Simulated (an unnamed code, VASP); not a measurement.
## Cross-check of Ga4SbAs3 (random alloy of the zinc-blende GaAs-GaSb line, x = 0.25) between VASP and the unnamed code

Wanted: the spread between two codes on one cell, functional and k mesh. Of the first pair: The structure shown is the start of the unnamed-code relaxation below; VASP solves that cell, so the two are compared at the walk's first step.

Method: plane waves, with VASP 6.6.1 beside it; PBE, in the unnamed code.

### Step 1. Starting point

The cell holds 64 atoms: 32 Ga, 24 As and 8 Sb. Cell: a = 11.730 Å, b = 11.730 Å, c = 11.730 Å, α = 90.0°, β = 90.0°, γ = 90.0°. It derives from GaAs (zinc-blende GaAs-GaSb), repeated 2×2×2. Zinc-blende GaAs-GaSb: 64 atoms, 8 of 32 As sites given to Sb at random, cell and internal coordinates interpolated linearly between the end members (Vegard's rule); (so at first; earlier steps may have moved the atoms), displaced by a Gaussian of 0.02 A. Lattice constants are starting values near those of PBE.

### Step 2. The unnamed code: relaxation, PBE

The unnamed code runs on its default PAW (the set named soft_2) files.

The two programs are compared at the cell with which this relaxation starts, whose forces are those of its first step.

The input, input.yaml:

```yaml
crystal:
  lattice:
    - [11.73, 0.0, 0.0]
    - [0.0, 11.73, 0.0]
    - [0.0, 0.0, 11.73]
  atoms:
    - { symbol: Ga, position: [0.00277, 0.99896, 0.9991] }
    - { symbol: As, position: [0.12317, 0.12648, 0.12108] }
    - { symbol: Ga, position: [0.00297, 0.2487, 0.25054] }
    - { symbol: As, position: [0.12457, 0.37749, 0.37149] }
    - { symbol: Ga, position: [0.24945, 0.99935, 0.25193] }
    - { symbol: As, position: [0.37312, 0.12471, 0.3735] }
    - { symbol: Ga, position: [0.25007, 0.25099, 0.99812] }
    - { symbol: As, position: [0.37695, 0.37654, 0.12586] }
    - { symbol: Ga, position: [0.00154, 0.99883, 0.49979] }
    - { symbol: Sb, position: [0.1234, 0.12454, 0.6259] }
    - { symbol: Ga, position: [0.99882, 0.24932, 0.74883] }
    - { symbol: As, position: [0.12356, 0.37386, 0.87498] }
    - { symbol: Ga, position: [0.24809, 0.0004, 0.75283] }
    - { symbol: As, position: [0.37627, 0.12467, 0.87349] }
    - { symbol: Ga, position: [0.24873, 0.25289, 0.50009] }
    - { symbol: As, position: [0.37391, 0.37533, 0.62858] }
    - { symbol: Ga, position: [0.0002, 0.50105, 0.00051] }
    - { symbol: As, position: [0.1244, 0.62305, 0.1244] }
    - { symbol: Ga, position: [0.99964, 0.751, 0.25143] }
    - { symbol: Sb, position: [0.12659, 0.87549, 0.37651] }
    - { symbol: Ga, position: [0.24871, 0.50214, 0.25087] }
    - { symbol: As, position: [0.37449, 0.62583, 0.37487] }
    - { symbol: Ga, position: [0.25193, 0.75259, 0.00373] }
    - { symbol: As, position: [0.37262, 0.87254, 0.12414] }
    - { symbol: Ga, position: [0.00027, 0.50149, 0.50054] }
    - { symbol: Sb, position: [0.12155, 0.62448, 0.62641] }
    - { symbol: Ga, position: [0.00039, 0.7513, 0.74962] }
    - { symbol: Sb, position: [0.12466, 0.87532, 0.8757] }
    - { symbol: Ga, position: [0.25034, 0.5002, 0.74886] }
    - { symbol: As, position: [0.37564, 0.62521, 0.87693] }
    - { symbol: Ga, position: [0.25204, 0.75032, 0.49936] }
    - { symbol: Sb, position: [0.37391, 0.87572, 0.62513] }
    - { symbol: Ga, position: [0.49941, 7.0e-05, 0.99894] }
    - { symbol: As, position: [0.62619, 0.12424, 0.12709] }
    - { symbol: Ga, position: [0.50069, 0.25101, 0.24813] }
    - { symbol: As, position: [0.62529, 0.37626, 0.37337] }
    - { symbol: Ga, position: [0.74955, 6.0e-05, 0.24766] }
    - { symbol: As, position: [0.87554, 0.12644, 0.37353] }
    - { symbol: Ga, position: [0.7506, 0.24776, 0.99993] }
    - { symbol: As, position: [0.87225, 0.37691, 0.1257] }
    - { symbol: Ga, position: [0.49996, 0.99868, 0.50217] }
    - { symbol: As, position: [0.62835, 0.12183, 0.62711] }
    - { symbol: Ga, position: [0.50278, 0.25058, 0.74796] }
    - { symbol: As, position: [0.62647, 0.37469, 0.87397] }
    - { symbol: Ga, position: [0.7479, 0.00094, 0.75135] }
    - { symbol: As, position: [0.87394, 0.12589, 0.87305] }
    - { symbol: Ga, position: [0.75137, 0.25008, 0.49968] }
    - { symbol: As, position: [0.87483, 0.37648, 0.62628] }
    - { symbol: Ga, position: [0.5009, 0.50023, 0.00013] }
    - { symbol: As, position: [0.62605, 0.6254, 0.12616] }
    - { symbol: Ga, position: [0.49947, 0.74585, 0.25177] }
    - { symbol: As, position: [0.62873, 0.87575, 0.37483] }
    - { symbol: Ga, position: [0.74977, 0.4998, 0.25003] }
    - { symbol: Sb, position: [0.87309, 0.62412, 0.3733] }
    - { symbol: Ga, position: [0.75042, 0.74949, 0.00084] }
    - { symbol: As, position: [0.8747, 0.87668, 0.12536] }
    - { symbol: Ga, position: [0.50374, 0.49677, 0.4989] }
    - { symbol: Sb, position: [0.62654, 0.62931, 0.62458] }
    - { symbol: Ga, position: [0.50007, 0.74961, 0.75227] }
    - { symbol: Sb, position: [0.62451, 0.87616, 0.87445] }
    - { symbol: Ga, position: [0.74783, 0.50053, 0.75086] }
    - { symbol: As, position: [0.8772, 0.62481, 0.87395] }
    - { symbol: Ga, position: [0.75096, 0.75041, 0.50048] }
    - { symbol: As, position: [0.87488, 0.87698, 0.62563] }
kpoints:
  mp_grid: { grid: [1, 1, 1] }
hamiltonian:
  xc: pbe
scf:
  occupations: { method: fermi_dirac, width: 0.025 }
output:
  forces: true
relax:
  f_tol: 0.04
  max_steps: 150
  cell: {}
```

The run is started by

```bash
$ dft run input.yaml --threads 4 --pin off --max-ram 8192MiB --backend cpu --events-out ev --progress --plain --runs-dir out
```

Numbers of over 12 decimals in the logs are rounded to 6 here.

The program printed:

```text
Engine: dft, aarch64-unknown-linux-gnu
Pseudopotentials: kind: paw
Pseudopotential: Ga, paw, valence charge 13, recommended cutoff 420 eV (normal), Ga.paw
Pseudopotential: As, paw, valence charge 15, recommended cutoff 420 eV (normal), As.paw
Pseudopotential: Sb, paw, valence charge 15, recommended cutoff 420 eV (normal), Sb.paw
Functional definition: PBE
  parameter kappa = 0.804
  parameter beta = 0.066725
  exchange = pbe_x(kappa = kappa, mu = beta*pi^2/3)
  correlation = pbe_c(beta = beta)
Crystal: 64 atoms, lattice volume = 1613.965 Å³
Basis set: ecut = 420 eV, 31463 PW (Γ), exchange–correlation on 160×160×160 points (8 copies of the dense FFT grid, shifted against one another)
Bands: 538, of which v1, the nominal top of the filled ones, is band 448 counted from 1 (447 counted from 0)
Symmetry: 1 space group operations
Space group: P1 (ITA 1), of the structure as read, at distance tolerance 1.2e-4 Å
k-points: 1
Non-local potential: Ga, projectors of the file, l = 0: 2, l = 1: 2, l = 2: 3, l = 3: 1
Non-local potential: As, projectors of the file, l = 0: 2, l = 1: 2, l = 2: 3, l = 3: 1
Non-local potential: Sb, projectors of the file, l = 0: 2, l = 1: 2, l = 2: 2, l = 3: 2
PAW form: soft (Blöchl's): semilocal exchange-correlation on the pseudo side does not see the compensation charge
PAW one-centre angular grid: Ga, 590 points (default); XC on 64 Gauss nodes
PAW one-centre angular grid: As, 590 points (default); XC on 64 Gauss nodes
PAW one-centre angular grid: Sb, 590 points (default); XC on 64 Gauss nodes
Initial density: superposition of atomic densities (neutral atoms: chi_scale 0, normalization atom), corrected by the library's trained network
Initial wavefunctions: pseudopotential atomic-orbital guess
Functional: x = pbe(κ = 0.804, μ = 0.219515), c = pbe(β = 0.066725)
SCF iter   1: F=—  HF=-289489.616749 eV  |F-HF|=—  |Δ(HF+E_count)|=         —  Δρ=1.26e-3  dr2=4.02e-2  ethr=1.77e-3  ⟨swp⟩=6.0  Hψ=1950  notcnv=0
preconditioner: auto → LDOS  [insulator: Δε(μ)=0.532 eV  Ē_g=14.143 eV  σ=0.025 eV  W_gap=0.53  n_scr=436 (ndim 8)  ℏωp=22.2 eV  f_vac=0.104  D(μ)=54.65/eV (n_scr^D=436)  ε∞_Penn≈3.5  β→1.0]
SCF iter   2: F=—  HF=-289489.581417 eV  |F-HF|=—  |Δ(HF+E_count)|=   3.53e-2  Δρ=1.09e-3  dr2=2.08e-2  ethr=4.49e-6  ⟨swp⟩=2.0  Hψ=1078  notcnv=0  defer=79
SCF iter   3: F=—  HF=-289489.573381 eV  |F-HF|=—  |Δ(HF+E_count)|=   8.04e-3  Δρ=3.02e-4  dr2=6.96e-3  ethr=2.33e-6  ⟨swp⟩=2.0  Hψ=913  notcnv=0  defer=79
SCF iter   4: F=—  HF=-289489.572351 eV  |F-HF|=—  |Δ(HF+E_count)|=   1.03e-3  Δρ=1.86e-4  dr2=3.19e-3  ethr=7.77e-7  ⟨swp⟩=2.0  Hψ=747  notcnv=0  defer=79
SCF iter   5: F=—  HF=-289489.571926 eV  |F-HF|=—  |Δ(HF+E_count)|=   4.25e-4  Δρ=1.23e-4  dr2=1.08e-3  ethr=3.56e-7  ⟨swp⟩=2.0  Hψ=748  notcnv=0  defer=79
SCF iter   6: F=—  HF=-289489.571742 eV  |F-HF|=—  |Δ(HF+E_count)|=   1.84e-4  Δρ=5.63e-5  dr2=2.33e-4  ethr=1.21e-7  ⟨swp⟩=2.0  Hψ=748  notcnv=0  defer=79
SCF iter   7: F=—  HF=-289489.571696 eV  |F-HF|=—  |Δ(HF+E_count)|=   4.61e-5  Δρ=3.01e-5  dr2=5.12e-5  ethr=2.61e-8  ⟨swp⟩=2.0  Hψ=748  notcnv=0  defer=79
SCF iter   8: F=—  HF=-289489.571481 eV  |F-HF|=—  |Δ(HF+E_count)|=   2.15e-4  Δρ=1.57e-5  dr2=1.27e-5  ethr=5.71e-9  ⟨swp⟩=2.0  Hψ=748  notcnv=0  defer=79
SCF iter   9: F=—  HF=-289489.571479 eV  |F-HF|=—  |Δ(HF+E_count)|=   1.56e-6  Δρ=9.99e-6  dr2=5.11e-6  ethr=1.42e-9  ⟨swp⟩=2.0  Hψ=748  notcnv=0  defer=79
SCF iter  10: F=—  HF=-289489.571478 eV  |F-HF|=—  |Δ(HF+E_count)|=   9.86e-7  Δρ=4.37e-6  dr2=1.43e-6  ethr=5.70e-10  ⟨swp⟩=2.0  Hψ=748  notcnv=0  defer=79
SCF iter  11: F=—  HF=-289489.571478 eV  |F-HF|=—  |Δ(HF+E_count)|=   9.38e-8  Δρ=2.97e-6  dr2=6.11e-7  ethr=1.59e-10  ⟨swp⟩=2.0  Hψ=748  notcnv=0  defer=79
SCF iter  12: F=—  HF=-289489.571478 eV  |F-HF|=—  |Δ(HF+E_count)|=   9.37e-8  Δρ=1.58e-6  dr2=1.35e-7  ethr=6.82e-11  ⟨swp⟩=2.0  Hψ=748  notcnv=0  defer=79
SCF iter  13: F=-289489.571478 eV  HF=-289489.571478 eV  |F-HF|=1.47e-8  |Δ(HF+E_count)|=   2.85e-8  Δρ=7.09e-7  dr2=2.10e-8  ethr=1.12e-11  ⟨swp⟩=4.0  Hψ=1529  notcnv=0
SCF 1 converged in 13 iterations: F = -289489.571478 eV  dr2 = 2.10e-8
  greatest PAW one-centre occupation: 0.999 electrons in one spin orbital (limit 2), on the As atom at site 15 (counted from 0), in its partial waves of l = 2
relax step   1: F+E_penalty+E_count = -289489.57147794 eV  Δ(F+E_penalty+E_count) = +0.000e0 eV  max|allowed force component| = 1.642e0 eV/Å  Δτ_max = 0.0000 Å  P = +1.578 GPa  Ω = 1613.965 Å³  (13 SCF iters, dr2 threshold 1.00e-7 eV, accepted)
Crystal: 64 atoms, lattice volume = 1654.989 Å³
Basis set: ecut = 420 eV, 32381 PW (Γ), exchange–correlation on 160×160×160 points (8 copies of the dense FFT grid, shifted against one another)
Initial density: handed on by an earlier stage of this run
Initial wavefunctions: those handed on with the density
[...]
atom  12  As     0.00298735     0.00136320     0.00198076
  atom  13  Ga    -0.00544359    -0.00390777    -0.00099033
  atom  14  As     0.00245687     0.00334228     0.00072118
  atom  15  Ga    -0.00205757    -0.00148539     0.00018317
  atom  16  As     0.00114264     0.00299316    -0.00176840
  atom  17  Ga    -0.00288295    -0.00033450    -0.00179926
  atom  18  As     0.00246543     0.00204219     0.00223842
  atom  19  Ga    -0.00225841    -0.00434471    -0.00357740
  atom  20  Sb     0.00380059     0.00383305     0.00170507
  atom  21  Ga    -0.00299404     0.00012441     0.00064247
  atom  22  As     0.00341109     0.00247707     0.00020010
  atom  23  Ga     0.00017599     0.00083592     0.00148715
  atom  24  As     0.00011879     0.00060741    -0.00288570
  atom  25  Ga    -0.00498018    -0.00259438    -0.00320451
  atom  26  Sb     0.00412652     0.00494345     0.00177923
  atom  27  Ga    -0.00137037    -0.00278214     0.00014733
  atom  28  Sb     0.00356446     0.00065988    -0.00190155
  atom  29  Ga    -0.00321347    -0.00314842     0.00026377
  atom  30  As     0.00365970     0.00272357     0.00160309
  atom  31  Ga    -0.00496916    -0.00168458    -0.00117360
  atom  32  Sb     0.00413559     0.00032788     0.00546083
  atom  33  Ga    -0.00332031    -0.00285474    -0.00223666
  atom  34  As     0.00425100     0.00098987     0.00025685
  atom  35  Ga    -0.00422953    -0.00236574    -0.00054185
[...]
atom  57  Ga    -0.00009182    -0.00325027     0.00095549
  atom  58  Sb     0.00365732    -0.00082040     0.00111691
  atom  59  Ga    -0.00727922    -0.00006469    -0.00478946
  atom  60  Sb     0.00453760     0.00313397     0.00242042
  atom  61  Ga    -0.00441905    -0.00111147    -0.00418471
  atom  62  As     0.00251618     0.00236199     0.00182682
  atom  63  Ga    -0.00134983    -0.00427526     0.00199545
  atom  64  As     0.00201135     0.00531916    -0.00254516
  max |Σ_I F_I| component: 4.71e-7 eV/Å
--- Stress (GPa, compression-positive) ---
       -0.004963      -0.001188      -0.004796
       -0.001188       0.008024       0.004925
       -0.004796       0.004925      -0.004969
  P = ⅓ Tr σ = -0.0006 GPa (-0.006 kbar)
--- Relaxed structure (8 steps of the walk, 6 accepted, 1 SCFs on fresh bases) ---
  F+E_penalty+E_count = -289492.18666502 eV   max|allowed force component| = 7.279e-3 eV/Å   (the final SCF, on the basis selected at the relaxed cell)
  cell:  # Å, volume = 1649.3498 Å³
    - [11.770675, 0.037759, -0.078966]
    - [0.037759, 11.872492, 0.027457]
    - [-0.078966, 0.027457, 11.803093]
  atoms:
    - { symbol: Ga, position: [-0.0057691, 1.008029, 1.007580] }
    - { symbol: As, position: [0.124417, 0.130695, 0.124963] }
    - { symbol: Ga, position: [-0.000101054, 0.249177, 0.249993] }
    - { symbol: As, position: [0.126059, 0.373610, 0.370168] }
    - { symbol: Ga, position: [0.257112, 1.008410, 0.243520] }
    - { symbol: As, position: [0.379171, 0.130815, 0.369914] }
    - { symbol: Ga, position: [0.249621, 0.251364, 1.002701] }
    - { symbol: As, position: [0.375124, 0.375717, 0.124714] }
    - { symbol: Ga, position: [-0.011191, 1.000522, 0.499785] }
    - { symbol: Sb, position: [0.123631, 0.131887, 0.624219] }
    - { symbol: Ga, position: [0.995764, 0.255379, 0.760113] }
    - { symbol: As, position: [0.124532, 0.376332, 0.879216] }
    - { symbol: Ga, position: [0.257518, 0.0067431, 0.759679] }
    - { symbol: As, position: [0.377040, 0.133389, 0.879130] }
    - { symbol: Ga, position: [0.257479, 0.255098, 0.492837] }
    - { symbol: As, position: [0.377028, 0.374059, 0.624104] }
    - { symbol: Ga, position: [0.000778662, 0.497786, 0.00166797] }
    - { symbol: As, position: [0.126892, 0.621672, 0.122094] }
    - { symbol: Ga, position: [1.001690, 0.746562, 0.236283] }
    - { symbol: Sb, position: [0.125438, 0.878955, 0.369474] }
    - { symbol: Ga, position: [0.250147, 0.497354, 0.248635] }
    - { symbol: As, position: [0.377926, 0.621402, 0.367490] }
    - { symbol: Ga, position: [0.256351, 0.743499, 0.00833047] }
    - { symbol: As, position: [0.376627, 0.876749, 0.126739] }
    - { symbol: Ga, position: [-0.000136909, 0.482855, 0.499517] }
    - { symbol: Sb, position: [0.123464, 0.620929, 0.625618] }
    - { symbol: Ga, position: [-0.013133, 0.750032, 0.750476] }
    - { symbol: Sb, position: [0.122762, 0.876568, 0.880060] }
    - { symbol: Ga, position: [0.255840, 0.489720, 0.757286] }
    - { symbol: As, position: [0.373397, 0.618858, 0.881769] }
    - { symbol: Ga, position: [0.257615, 0.738952, 0.492439] }
    - { symbol: Sb, position: [0.378880, 0.879082, 0.621980] }
    - { symbol: Ga, position: [0.495217, 0.00677284, 1.008446] }
    - { symbol: As, position: [0.625063, 0.128430, 0.126024] }
    - { symbol: Ga, position: [0.501762, 0.250247, 0.247740] }
    - { symbol: As, position: [0.623432, 0.371993, 0.371599] }
    - { symbol: Ga, position: [0.750094, 0.00116624, 0.249372] }
    - { symbol: As, position: [0.871776, 0.128296, 0.372410] }
    - { symbol: Ga, position: [0.748484, 0.249673, 1.001901] }
    - { symbol: As, position: [0.874160, 0.373735, 0.123358] }
    - { symbol: Ga, position: [0.509354, 1.008923, 0.492316] }
    - { symbol: As, position: [0.626153, 0.131454, 0.622617] }
    - { symbol: Ga, position: [0.502406, 0.250556, 0.750279] }
    - { symbol: As, position: [0.625169, 0.374194, 0.876691] }
    - { symbol: Ga, position: [0.753471, 0.00951759, 0.745707] }
    - { symbol: As, position: [0.871911, 0.130597, 0.877741] }
    - { symbol: Ga, position: [0.749739, 0.249675, 0.499047] }
    - { symbol: As, position: [0.872636, 0.371874, 0.626393] }
    - { symbol: Ga, position: [0.503021, 0.495622, 0.00312795] }
    - { symbol: As, position: [0.623753, 0.624124, 0.124938] }
    - { symbol: Ga, position: [0.502534, 0.750301, 0.249610] }
    - { symbol: As, position: [0.624900, 0.880929, 0.369581] }
    - { symbol: Ga, position: [0.743192, 0.490384, 0.243869] }
    - { symbol: Sb, position: [0.872333, 0.624656, 0.371750] }
    - { symbol: Ga, position: [0.755639, 0.741194, 0.00762167] }
    - { symbol: As, position: [0.872470, 0.878621, 0.124022] }
    - { symbol: Ga, position: [0.495836, 0.490965, 0.492338] }
    - { symbol: Sb, position: [0.624410, 0.622499, 0.623401] }
    - { symbol: Ga, position: [0.494914, 0.738065, 0.761188] }
    - { symbol: Sb, position: [0.625034, 0.879073, 0.878070] }
    - { symbol: Ga, position: [0.755905, 0.491533, 0.758093] }
    - { symbol: As, position: [0.874232, 0.622397, 0.878045] }
    - { symbol: Ga, position: [0.747793, 0.763505, 0.499368] }
    - { symbol: As, position: [0.869986, 0.881437, 0.625421] }
```

The job ended after 4.7 min (4 threads of Arm Neoverse V1, shared host; peak memory 2.5 GiB).

Reading the cycles: dr2 is the Hartree energy of the density residual (eV), the measure of convergence; HF is the Harris–Foulkes estimate of the energy, which meets the free energy F at convergence.

[end of part 1 of 2]

[Lines on the potential files, build, host, timing and source positions are cut from VASP's logs without a mark.]

[Logs are printed without paths, hosts, clocks, repeated set-up lines and the standing remarks that a program may print on its own settings, such as how far it seeks lower states.]

[Hosts, paths, dates, database ids (printed as entryN), source tags and the programs' standing remarks are cut or masked in the printed files.]

[VASP runs that did not converge can be left out without a line of their own.]
